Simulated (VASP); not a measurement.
VASP runs on Sc (hcp) share one base input (PBE GGA, plane waves, VASP's PBE PAW potentials (set 64)) and change the settings named in each case.

POSCAR:
```
Sc
1
    1.6819790000    -2.8532640000     0.0000000000
    1.6819790000     2.8532640000     0.0000000000
    0.0000000000     0.0000000000     5.1284800000
Sc
2
Direct
  0.3333330000   0.6666670000   0.2500000000
  0.6900580000   0.3567240000   0.7500000000
```

**KPOINTS**
```
Automatic mesh
0
Gamma
11 11 7
0 0 0
```

**INCAR**
```
! general
SYSTEM   =  Sc
PREC     =  Accurate
ENCUT    =  400   ! plane-wave cut-off (eV)
LREAL    =  F   ! projection in real space or not
LASPH    =  T

! electronic loop
EDIFF    =  1E-6   ! SCF stop (eV)
NELM     =  100
ALGO     =  Normal   ! blocked Davidson
LMAXMIX  =  4   ! l cut-off of mixed one-centre charges

! smearing
ISMEAR   =  1
SIGMA    =  0.1   ! width (eV)

! functional
GGA      =  PE   ! PBE

! ions
ISIF     =  2

! output
LWAVE    =  F
LCHARG   =  F
```

POTCAR, in this order: Sc_sv (PBE.64 set). Program: vasp_std.

```csv
change,irreducible k-points
base run,244
ISYM = -1,847
ISYM = 0,424
ISYM = 1,244
SYMPREC = 1E-3,244
```

The compound is Sc in the hcp structure. The cell was not relaxed at this level, atoms are displaced from their ideal sites.
